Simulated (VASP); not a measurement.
```
Fe
1.0
   -1.47104     1.44147     1.47028
    1.47104    -1.44147     1.47028
    1.47104     1.44147    -1.47028
Fe
1
Direct
  0.00000   0.00000   0.00000
```
Starting moments (μB, in the order of the record's atoms Fe): 2.5.

The base run (VASP): PBE GGA, plane waves, VASP's PBE PAW potentials (set 64). Numerical set-up: 400 eV cut-off, 16×16×16 Γ-centred mesh, first-order Methfessel-Paxton smearing of 0.10 eV, potentials Fe.

One setting is varied; ΔE counts from the base run. The base run took about 2 core-minutes. Costs are core time on shared hosts, one run each; read them as rough ratios.

Pressures at a finite cut-off, here 400 eV, hold a Pulay part, which wasn't tested here.

| setting | cost over the base run | electronic steps | ΔE (meV/atom) | pressure (GPa) |
|---|---|---|---|---|
| KPOINTS 6×6×6 Monkhorst-Pack mesh | about 1/4 | 16 | 20.9 | -12.56 |
| KPOINTS 11×11×11 Monkhorst-Pack mesh | about 1/2 | 13 | -0.2 | -13.28 |
| KPOINTS 12×12×12 Monkhorst-Pack mesh | within a factor of 2 | 14 | 1.9 | -11.60 |
| base run | reference | 13 | 0.0 | -13.25 |
| KPOINTS 17×17×17 Monkhorst-Pack mesh | within a factor of 2 | 13 | -2.3 | -13.37 |

Left out are runs that failed, have no time on record or changed the cell.

The compound is Fe in the bcc structure. The cell was not relaxed at this level, it is distorted from the ideal structure.
